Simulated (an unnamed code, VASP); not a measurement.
## TiB7N8 (a cell with a defect): VASP beside the unnamed code

```
Ti B N
1.0
     0.00000    3.58852    3.58852
     3.58852    0.00000    3.58852
     3.58852    3.58852    0.00000
Ti B N
1 7 8
Direct
  0.00000 0.00000 0.00000
  0.00000 0.00000 0.50000
  0.00000 0.50000 0.00000
  0.00000 0.50000 0.50000
  0.50000 0.00000 0.00000
  0.50000 0.00000 0.50000
  0.50000 0.50000 0.00000
  0.50000 0.50000 0.50000
  0.12405 0.12405 0.12405
  0.12405 0.12405 0.62785
  0.12405 0.62785 0.12405
  0.12500 0.62500 0.62500
  0.62785 0.12405 0.12405
  0.62500 0.12500 0.62500
  0.62500 0.62500 0.12500
  0.62500 0.62500 0.62500
```

The cell was built by a generator and needn't be a form met in nature.

Alike in both runs: task single point; functional r2SCAN; k mesh 6 × 6 × 6; collinear spin.

|  | VASP | unnamed code |
| --- | --- | --- |
| version | VASP 6.6.1 | unnamed code |
| potentials or method | VASP PAW PBE potentials, release 64 (Ti_sv, B, N) | PAW plane waves |
| plane-wave cutoff (eV) | 520 | 500 |
| occupations | fermi-dirac, width 0.1 eV | fermi-dirac |
| valence electrons in the cell | 73 | 73 |

The unnamed code gave:

| Quantity | Value |
| --- | --- |
| rms of the force components (eV/Å) | 5.597 |
| net moment per atom (μB) | 0.05 |
| size of the moment on the site where the two differ most (μB) | 0.25 |

Task: Which values does VASP return?

Result: rms of the force components (eV/Å): 5.628; net moment per atom (μB): 0.05; size of the moment on the site where the two differ most (μB): 0.49.

Site moments also hang on the region over which each program counts them. Atom by atom the forces differ by 0.031 eV/Å (rms over components). The unnamed code warned: «stability_check_not_made».

Caveats: the PAW data sets were made with another functional, which shifts forces and pressure a little (VASP).
